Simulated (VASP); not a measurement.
# ZrAs (Pm-3m) in VASP: notebook

ZrAs is run at these levels: PBEsol; tasks: single point.

Everything below comes from runs of VASP 6.6.1. Logs are shortened: lines on timing, memory, paths and dates and some standing lists are left out, and cuts for length are marked.

**1. The cell of the first run**

Symmetry: Pm-3m, No. 221, cubic system. The conventional cell has a = 3.290 Å, b = 3.290 Å, c = 3.290 Å, α = 90.00°, β = 90.00°, γ = 90.00°. Within 3.8 Å of Zr (site symmetry m-3m) lie 8 As at 2.85 Å and 6 Zr at 3.29 Å. As (site symmetry m-3m) has 8 Zr at 2.85 Å and 6 As at 3.29 Å within 3.8 Å.

**2. Single point, PBEsol**

INCAR

```
  PREC = Accurate
  ENCUT = 500
  EDIFF = 1E-6
  ISMEAR = 0
  SIGMA = 0.05
  LREAL = False
  LASPH = True
  NELM = 120
  ALGO = Normal
  ISIF = 2
  LWAVE = False
  LCHARG = False
  GGA = PS
  NBANDS = 16
  GGA_COMPAT = False
```

KPOINTS

```
regular mesh
0
Gamma
  10 10 10
```

POSCAR

```
ZrAs
1.0
    3.2903591537      0.0000000000      0.0000000000
    0.0000000000      3.2903591537      0.0000000000
    0.0000000000      0.0000000000      3.2903591537
Zr As
1 1
Direct
    0.0000000000      0.0000000000      0.0000000000
    0.5000000000      0.5000000000      0.5000000000
```

Potentials or basis: VASP PAW PBE potentials, release 64 (Zr_sv, As).

The run is started by

```bash
cat potpaw_PBE.64/Zr_sv/POTCAR potpaw_PBE.64/As/POTCAR > POTCAR
mpirun -np 1 vasp_std > vasp.out
```

OUTCAR:

```text
PREC = Accurate
   ENCUT = 500
   EDIFF = 1E-6
   ISMEAR = 0
   LREAL = False
   LASPH = True
   NELM = 120
   ISIF = 2
   GGA = PS

 ion  position               nearest neighbor table
   1  0.000  0.000  0.000-   2 2.85   2 2.85   2 2.85   2 2.85   2 2.85   2 2.85   2 2.85   2 2.85

   2  0.500  0.500  0.500-   1 2.85   1 2.85   1 2.85   1 2.85   1 2.85   1 2.85   1 2.85   1 2.85

  LATTYP: Found a simple cubic cell.
 ALAT       =     3.2903591537

  Lattice vectors:

 A1 = (   3.2903591537,   0.0000000000,   0.0000000000)
 A2 = (   0.0000000000,   3.2903591537,   0.0000000000)
 A3 = (   0.0000000000,   0.0000000000,   3.2903591537)

Analysis of symmetry for initial positions (statically):
=====================================================================
 Subroutine PRICEL returns:
 Original cell was already a primitive cell.

 Routine SETGRP: Setting up the symmetry group for a
 simple cubic supercell.

 Subroutine GETGRP returns: Found 48 space group operations
 (whereof 48 operations were pure point group operations)
 out of a pool of 48 trial point group operations.

The static configuration has the point symmetry O_h .

Analysis of symmetry for dynamics (positions and initial velocities):
=====================================================================
 Subroutine PRICEL returns:
 Original cell was already a primitive cell.

 Routine SETGRP: Setting up the symmetry group for a
 simple cubic supercell.

 Subroutine GETGRP returns: Found 48 space group operations
 (whereof 48 operations were pure point group operations)
 out of a pool of 48 trial point group operations.

The dynamic configuration has the point symmetry O_h .

 Subroutine INISYM returns: Found 48 space group operations
 (whereof 48 operations are pure point group operations),
 and found     1 'primitive' translations

----------------------------------------------------------------------------------------

                                     Primitive cell

  volume of cell :      35.6230

  direct lattice vectors                    reciprocal lattice vectors
     3.290359154  0.000000000  0.000000000     0.303918190  0.000000000  0.000000000
     0.000000000  3.290359154  0.000000000     0.000000000  0.303918190  0.000000000
     0.000000000  0.000000000  3.290359154     0.000000000  0.000000000  0.303918190

  length of vectors
     3.290359154  3.290359154  3.290359154     0.303918190  0.303918190  0.303918190

  position of ions in fractional coordinates (direct lattice)
     0.000000000  0.000000000  0.000000000
     0.500000000  0.500000000  0.500000000

  ion indices of the primitive-cell ions
   primitive index   ion index
                 1           1
                 2           2

----------------------------------------------------------------------------------------

 KPOINTS: regular mesh

Automatic generation of k-mesh.
 Grid dimensions read from file:
 generate k-points for:   10   10   10

 Generating k-lattice:

  Cartesian coordinates                     Fractional coordinates (reciprocal lattice)
     0.030391819  0.000000000  0.000000000     0.100000000  0.000000000  0.000000000
     0.000000000  0.030391819  0.000000000     0.000000000  0.100000000  0.000000000
     0.000000000  0.000000000  0.030391819     0.000000000  0.000000000  0.100000000

  Length of vectors
     0.030391819  0.030391819  0.030391819

  Shift w.r.t. Gamma in fractional coordinates (k-lattice)
     0.000000000  0.000000000  0.000000000

 Subroutine IBZKPT returns following result:
 ===========================================

 Found     56 irreducible k-points:

 Following reciprocal coordinates:
            Coordinates               Weight
  0.000000  0.000000  0.000000      1.000000
  0.100000  0.000000  0.000000      6.000000
  0.200000  0.000000  0.000000      6.000000
  0.300000  0.000000  0.000000      6.000000
  0.400000  0.000000  0.000000      6.000000
  0.500000  0.000000  0.000000      3.000000
[... 16 lines left out ...]
  0.200000  0.100000  0.100000     24.000000
  0.300000  0.100000  0.100000     24.000000
 [... further k-points ...]
   k-points           NKPTS =     56   k-points in BZ     NKDIM =     56   number of bands    NBANDS=     16
   number of dos      NEDOS =    301   number of ions     NIONS =      2
   total plane-waves  NPLWV =  13824
   dimension x,y,z NGX =    24 NGY =   24 NGZ =   24
   dimension x,y,z NGXF=    48 NGYF=   48 NGZF=   48
   ions per type =               1   1
   NGX,Y,Z   is equivalent  to a cutoff of  12.13, 12.13, 12.13 a.u.
   NGXF,Y,Z  is equivalent  to a cutoff of  24.25, 24.25, 24.25 a.u.
 SYSTEM =  unknown system
   PREC   = accura    normal or accurate (medium, high low for compatibility)
   ISTART =      0    job   : 0-new  1-cont  2-samecut
   ICHARG =      2    charge: 1-file 2-atom 10-const
   ISPIN  =      1    spin polarized calculation?
   LNONCOLLINEAR =      F non collinear calculations
   LSORBIT =      F    spin-orbit coupling
   LASPH  =      T    aspherical Exc in radial PAW
   ENCUT  =  500.0 eV  36.75 Ry    6.06 a.u.   6.00  6.00  6.00*2*pi/ulx,y,z
   NELM   =    120;   NELMIN=  2; NELMDL= -5     # of ELM steps
   EDIFF  = 0.1E-05   stopping-criterion for ELM
   LREAL  =      F    real-space projection
   EDIFFG = 0.1E-04   stopping-criterion for IOM
   NSW    =      0    number of steps for IOM
   IBRION =     -1    ionic relax: 0-MD 1-quasi-New 2-CG
   NFREE  =      0    steps in history (QN), initial steepest desc. (CG)
   ISIF   =      2    stress and relaxation
   ISYM   =      2    0-nonsym 1-usesym 2-fastsym
   POTIM  = 0.5000    time-step for ionic-motion
   TEBEG  =    0.0;   TEEND  =   0.0 temperature during run
   PSTRESS=    0.0 pullay stress
   NELECT =      17.0000    total number of electrons
   NUPDOWN=      -1.0000    fix difference up-down
   EMIN   =  10.00;   EMAX   =-10.00  energy-range for DOS
   EFERMI =   0.00;   METHOD = LEGACY
   ISMEAR =     0;   SIGMA  =   0.05  broadening in eV -4-tet -1-fermi 0-gaus
   EFERMI_NEDOS =   21; number of points for ismear=-14 and -15
   IALGO  =     38    algorithm
   IMIX   =      4    mixing-type and parameters
     AMIX     =   0.40;   BMIX     =  1.00
     AMIX_MAG =   1.60;   BMIX_MAG =  1.00
  volume/ion in A,a.u.               =      17.81       120.20
[... 38 lines left out ...]
      3     -16.9684      2.00000
      4     -16.9684      2.00000
      5      -3.4065      2.00000
      6       7.6811      2.00000
[... 8 lines left out ...]
     15      20.3127      0.00000
     16      20.3127      0.00000

 k-point     2 :       0.1000    0.0000    0.0000
  band No.  band energies     occupation
      1     -39.0487      2.00000
      2     -17.0180      2.00000
      3     -16.9636      2.00000
      4     -16.9636      2.00000
      5      -3.2633      2.00000
      6       7.3122      2.00000
[... 8 lines left out ...]
     15      19.4923      0.00000
     16      20.6810      0.00000

 k-point     3 :       0.2000    0.0000    0.0000
  band No.  band energies     occupation
      1     -39.0391      2.00000
      2     -17.1455      2.00000
      3     -16.9510      2.00000
      4     -16.9510      2.00000
      5      -2.8575      2.00000
      6       6.1507      2.00000
[... 8 lines left out ...]
     15      18.0282      0.00000
     16      21.8860      0.00000

 k-point     4 :       0.3000    0.0000    0.0000
  band No.  band energies     occupation
      1     -39.0273      2.00000
      2     -17.2987      2.00000
      3     -16.9353      2.00000
      4     -16.9353      2.00000
      5      -2.2630      2.00000
      6       4.7229      2.00000
[... 8 lines left out ...]
     15      17.2056      0.00000
     16      21.4875      0.00000

 k-point     5 :       0.4000    0.0000    0.0000
  band No.  band energies     occupation
      1     -39.0176      2.00000
      2     -17.4193      2.00000
      3     -16.9226      2.00000
      4     -16.9226      2.00000
      5      -1.6420      2.00000
      6       3.5347      2.00000
[... 8 lines left out ...]
     15      17.1392      0.00000
     16      19.8788      0.00000

 k-point     6 :       0.5000    0.0000    0.0000
  band No.  band energies     occupation
      1     -39.0139      2.00000
      2     -17.4647      2.00000
      3     -16.9177      2.00000
      4     -16.9177      2.00000
      5      -1.3400      2.00000
      6       3.0361      2.00000
[... 8 lines left out ...]
     15      16.6877      0.00000
     16      19.0430      0.00000

 k-point     7 :       0.1000    0.1000    0.0000
  band No.  band energies     occupation
      1     -39.0451      2.00000
      2     -17.0179      2.00000
      3     -17.0074      2.00000
      4     -16.9589      2.00000
      5      -3.1265      2.00000
      6       7.3308      2.00000
[... 8 lines left out ...]
     15      19.4521      0.00000
     16      20.3928      0.00000

 k-point     8 :       0.2000    0.1000    0.0000
  band No.  band energies     occupation
      1     -39.0355      2.00000
      2     -17.1395      2.00000
      3     -16.9983      2.00000
      4     -16.9465      2.00000
      5      -2.7397      2.00000
      6       6.2245      2.00000
[... 8 lines left out ...]
     15      18.4068      0.00000
     16      21.4029      0.00000

 k-point     9 :       0.3000    0.1000    0.0000
  band No.  band energies     occupation
      1     -39.0237      2.00000
      2     -17.2910      2.00000
      3     -16.9814      2.00000
      4     -16.9312      2.00000
      5      -2.1776      2.00000
      6       4.8235      2.00000
[... 8 lines left out ...]
     15      18.2411      0.00000
     16      20.5593      0.00000
[... 172 lines left out ...]
 k-point    19 :       0.4000    0.4000    0.0000
  band No.  band energies     occupation
      1     -38.9840      2.00000
      2     -17.3392      2.00000
      3     -17.3296      2.00000
      4     -16.8854      2.00000
      5      -1.2425      2.00000
      6       5.2416      2.00000
[... 8 lines left out ...]
     15      19.8663      0.00000
     16      21.1556      0.00000

 k-point    20 :       0.5000    0.4000    0.0000
  band No.  band energies     occupation
      1     -38.9805      2.00000
      2     -17.3761      2.00000
      3     -17.3253      2.00000
      4     -16.8814      2.00000
      5      -1.1996      2.00000
      6       5.3377      2.00000
[... 8 lines left out ...]
     15      19.5484      0.00000
     16      21.2255      0.00000

 k-point    21 :       0.5000    0.5000    0.0000
  band No.  band energies     occupation
      1     -38.9769      2.00000
      2     -17.3666      2.00000
      3     -17.3666      2.00000
      4     -16.8775      2.00000
      5      -1.1854      2.00000
      6       5.8113      2.00000
[... 8 lines left out ...]
     15      20.2225      0.00000
     16      20.2225      0.00000

 k-point    22 :       0.1000    0.1000    0.1000
  band No.  band energies     occupation
      1     -39.0415      2.00000
      2     -17.0177      2.00000
      3     -17.0024      2.00000
      4     -17.0024      2.00000
      5      -2.9955      2.00000
      6       7.3741      2.00000
[... 8 lines left out ...]
     15      19.8268      0.00000
     16      19.8268      0.00000

 k-point    23 :       0.2000    0.1000    0.1000
  band No.  band energies     occupation
      1     -39.0320      2.00000
      2     -17.1336      2.00000
      3     -16.9976      2.00000
      4     -16.9891      2.00000
      5      -2.6265      2.00000
      6       6.3137      2.00000
[... 8 lines left out ...]
     15      18.6532      0.00000
     16      21.1099      0.00000

 k-point    24 :       0.3000    0.1000    0.1000
  band No.  band energies     occupation
      1     -39.0202      2.00000
      2     -17.2835      2.00000
      3     -16.9809      2.00000
      4     -16.9727      2.00000
      5      -2.0938      2.00000
      6       4.9336      2.00000
[... 8 lines left out ...]
     15      18.2733      0.00000
     16      20.4089      0.00000

 [... further k-points ...]

------------------------ aborting loop because EDIFF is reached ----------------------------------------

  FORCE on cell =-STRESS in cart. coord.  units (eV):
  Direction    XX          YY          ZZ          XY          YZ          ZX
  --------------------------------------------------------------------------------------
  -------------------------------------------------------------------------------------
  Total        0.8607896      0.8607896      0.8607896     -0.0000000      0.0000000     -0.0000000
  in kB       38.7148575     38.7148575     38.7148575     -0.0000000      0.0000000     -0.0000000
  external PRESSURE =      38.7148575 kB  Pullay stress =       0.0000000 kB

 VOLUME and BASIS-vectors are now :
 -----------------------------------------------------------------------------
  energy-cutoff  :      500.00
  volume of cell :       35.62
      direct lattice vectors                 reciprocal lattice vectors
     3.290359154  0.000000000  0.000000000     0.303918190  0.000000000  0.000000000
     0.000000000  3.290359154  0.000000000     0.000000000  0.303918190  0.000000000
     0.000000000  0.000000000  3.290359154     0.000000000  0.000000000  0.303918190

 POSITION                                       TOTAL-FORCE (eV/Angst)
 -----------------------------------------------------------------------------------
      0.00000      0.00000      0.00000         0.000000      0.000000      0.000000
      1.64518      1.64518      1.64518         0.000000      0.000000      0.000000
 -----------------------------------------------------------------------------------
    total drift:                               -0.000000      0.000000      0.000000

  FREE ENERGIE OF THE ION-ELECTRON SYSTEM (eV)
  ---------------------------------------------------
  free  energy   TOTEN  =       -16.0007388414 eV

  energy  without entropy=      -15.9994992125  energy(sigma->0) =      -16.00011903
```

Run time: 12 s. Hardware: 1 thread of AMD EPYC 9R45 (Zen 5), shared host; peak memory 0.13 GiB.

What came out:

```
Free energy            : -16.0007 eV
Pressure               : 3.9 GPa
Band gap on the k mesh : zero (an odd number of electrons rules out a gap without spin polarisation)
```

Levels at points of the mesh, in eV from the Fermi level:
```
           k point  band 4  band 5  band 6  band 7  band 8  band 9  band 10  band 11  band 12  band 13
(0.00, 0.00, 0.00)  -26.44  -12.87   -1.79   -1.79    0.63    0.63     0.63     3.25     3.25     3.25
(0.50, 0.00, 0.00)  -26.39  -10.81   -6.43   -1.35   -1.35   -0.77     3.62     4.71     5.92     7.19
(0.50, 0.50, 0.00)  -26.35  -10.65   -3.66   -3.66   -1.41    1.29     1.29     2.15     2.96     5.12
(0.50, 0.50, 0.50)  -26.76   -8.69   -5.29   -5.29   -5.29    4.32     4.32     4.32     5.28     5.28
```

Caveat: the cell stands under pressure; the PAW data sets were made with another functional, which shifts forces and pressure a little.

**3. Single point, PBEsol (18.22 Å³/atom)**

This run uses another cell than the first one, of 18.22 Å³/atom.

INCAR

```
  PREC = Accurate
  ENCUT = 500
  EDIFF = 1E-6
  ISMEAR = 0
  SIGMA = 0.05
  LREAL = F
  LASPH = T
  NELM = 120
  ALGO = Normal
  ISIF = 2
  LWAVE = F
  LCHARG = F
  GGA = PS
  NBANDS = 16
  GGA_COMPAT = F
```

KPOINTS is that of step 2.

POSCAR

```
ZrAs
1.0
    3.3154744394      0.0000000000      0.0000000000
    0.0000000000      3.3154744394      0.0000000000
    0.0000000000      0.0000000000      3.3154744394
Zr As
1 1
Direct
    0.0000000000      0.0000000000      0.0000000000
    0.5000000000      0.5000000000      0.5000000000
```

Potentials or basis: VASP PAW PBE potentials, release 64 (Zr_sv, As).

The run is started by

```bash
cat potpaw_PBE.64/Zr_sv/POTCAR potpaw_PBE.64/As/POTCAR > POTCAR
mpirun -np 1 vasp_std > vasp.out
```

Wall time 13 s (1 thread of AMD EPYC 9R45 (Zen 5), shared host); peak memory 0.13 GiB.

It converged, with:

```yaml
Free_energy: -16.0123 eV
Pressure: 0.6 GPa
Band_gap_on_the_k_mesh: zero (an odd number of electrons rules out a gap without spin polarisation)
```

Levels at points of the mesh, in eV from the Fermi level:
```csv
k point,band 4,band 5,band 6,band 7,band 8,band 9,band 10,band 11,band 12,band 13
"(0.00, 0.00, 0.00)",-26.51,-12.75,-1.72,-1.72,0.58,0.58,0.58,3.17,3.17,3.17
"(0.50, 0.00, 0.00)",-26.46,-10.77,-6.33,-1.32,-1.32,-0.74,3.52,4.58,5.93,6.98
"(0.50, 0.50, 0.00)",-26.43,-10.58,-3.62,-3.62,-1.38,1.28,1.28,2.08,2.83,4.97
"(0.50, 0.50, 0.50)",-26.81,-8.71,-5.17,-5.17,-5.17,4.21,4.21,4.21,5.12,5.12
```

Caveat: the PAW data sets were made with another functional, which shifts forces and pressure a little.

**4. Single point, PBEsol (18.26 Å³/atom)**

This run uses another cell than the first one, of 18.26 Å³/atom.

INCAR

```
PREC     = Accurate       # precision mode
ENCUT    = 500            # plane-wave cutoff, eV
EDIFF    = 1E-6           # SCF threshold, eV
ISMEAR   = 0              # smearing method
SIGMA    = 0.05           # smearing width, eV
LREAL    = False          # projectors in reciprocal space
LASPH    = True           # aspherical terms in the spheres
NELM     = 120            # most SCF steps
ALGO     = Normal         # electronic algorithm
ISIF     = 2              # what is computed and relaxed
LWAVE    = False          # write WAVECAR
LCHARG   = False          # write CHGCAR
GGA      = PS             # functional
NBANDS   = 16             # bands
GGA_COMPAT= False
```

KPOINTS

```
Automatic mesh
0
Gamma
  10 10 10
```

POSCAR

```
ZrAs
1.0
    3.3174765786      0.0000000000      0.0000000000
    0.0000000000      3.3174765786      0.0000000000
    0.0000000000      0.0000000000      3.3174765786
Zr As
1 1
Direct
    0.0000000000      0.0000000000      0.0000000000
    0.5000000000      0.5000000000      0.5000000000
```

The run is started by

```bash
cat potpaw_PBE.64/Zr_sv/POTCAR potpaw_PBE.64/As/POTCAR > POTCAR
mpirun -np 1 vasp_std > vasp.out
```

It took 13 s on 1 thread of AMD EPYC 9R45 (Zen 5), shared host; peak memory 0.13 GiB.

It converged, with:

```yaml
Free_energy: -16.0125 eV
Pressure: 0.4 GPa
Band_gap_on_the_k_mesh: zero (an odd number of electrons rules out a gap without spin polarisation)
```

Levels at points of the mesh, in eV from the Fermi level:
```csv
k point,band 5,band 6,band 7,band 8,band 9,band 10,band 11,band 12
"(0.00, 0.00, 0.00)",-12.74,-1.71,-1.71,0.58,0.58,0.58,3.16,3.16
"(0.50, 0.00, 0.00)",-10.77,-6.32,-1.32,-1.32,-0.73,3.52,4.56,5.94
"(0.50, 0.50, 0.00)",-10.57,-3.62,-3.62,-1.38,1.27,1.27,2.08,2.82
"(0.50, 0.50, 0.50)",-8.71,-5.16,-5.16,-5.16,4.20,4.20,4.20,5.11
```

Caveat: the PAW data sets were made with another functional, which shifts forces and pressure a little.

**5. The runs side by side**

| cell | gap on the mesh (eV) | pressure (GPa) |
| --- | --- | --- |
| a = 3.290 Å, 2 atoms | none | 3.9 |
| a = 3.315 Å, 2 atoms | none | 0.6 |
| a = 3.317 Å, 2 atoms | none | 0.4 |

Alike in all rows: task single point; level PBEsol; potentials or basis VASP PAW PBE potentials, release 64 (Zr_sv, As); no spin polarisation; k mesh 10 × 10 × 10; cutoff (eV) 500; smearing gaussian 0.05 eV.

Caveats: the PAW data sets were made with another functional, which shifts forces and pressure a little; the cell stands under pressure (at least some runs).

Absolute energies hang on the potentials; compare differences alone.
